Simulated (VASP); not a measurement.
Input of a VASP 6.6.1 run:

Contents of INCAR:

```
ALGO = Normal
EDIFF = 1E-7
ENCUT = 520
GGA = PS
ISIF = 2
ISMEAR = -1
LASPH = T
LCHARG = T
LELF = T
LREAL = F
LVHAR = T
LWAVE = F
NBANDS = 24
NELM = 100
PREC = Accurate
SIGMA = 0.05
```

KPOINTS

```
k-points
0
Gamma
  17 17 6
```

File POSCAR:

```
Au
1.0
    2.8874540000      0.0000000000      0.0000000000
   -1.4437270000      2.5006085163      0.0000000000
    0.0000000000      0.0000000000      7.0910569346
Au
3
Direct
    0.0000000000      0.0000000000      0.0000000000
    0.3333333333      0.6666666667      0.3333333333
    0.6666666667      0.3333333333      0.6666666667
```

Potentials or basis: VASP PAW PBE potentials, release 64 (Au).

Command:

```bash
$ cat potpaw_PBE.64/Au/POTCAR > POTCAR
$ mpirun -np 1 vasp_std > vasp.out
```

(1) What does it give for the pressure?

Results:

(1) -0.9 GPa.

Caveat: the PAW data sets were made with another functional, which shifts forces and pressure a little.

The PBEsol single point behind this (3 atoms in its input) took 2 min of wall time on one MPI rank of Intel Xeon Platinum 8259CL (Skylake/Cascade Lake). The host was shared, so the time is rough.
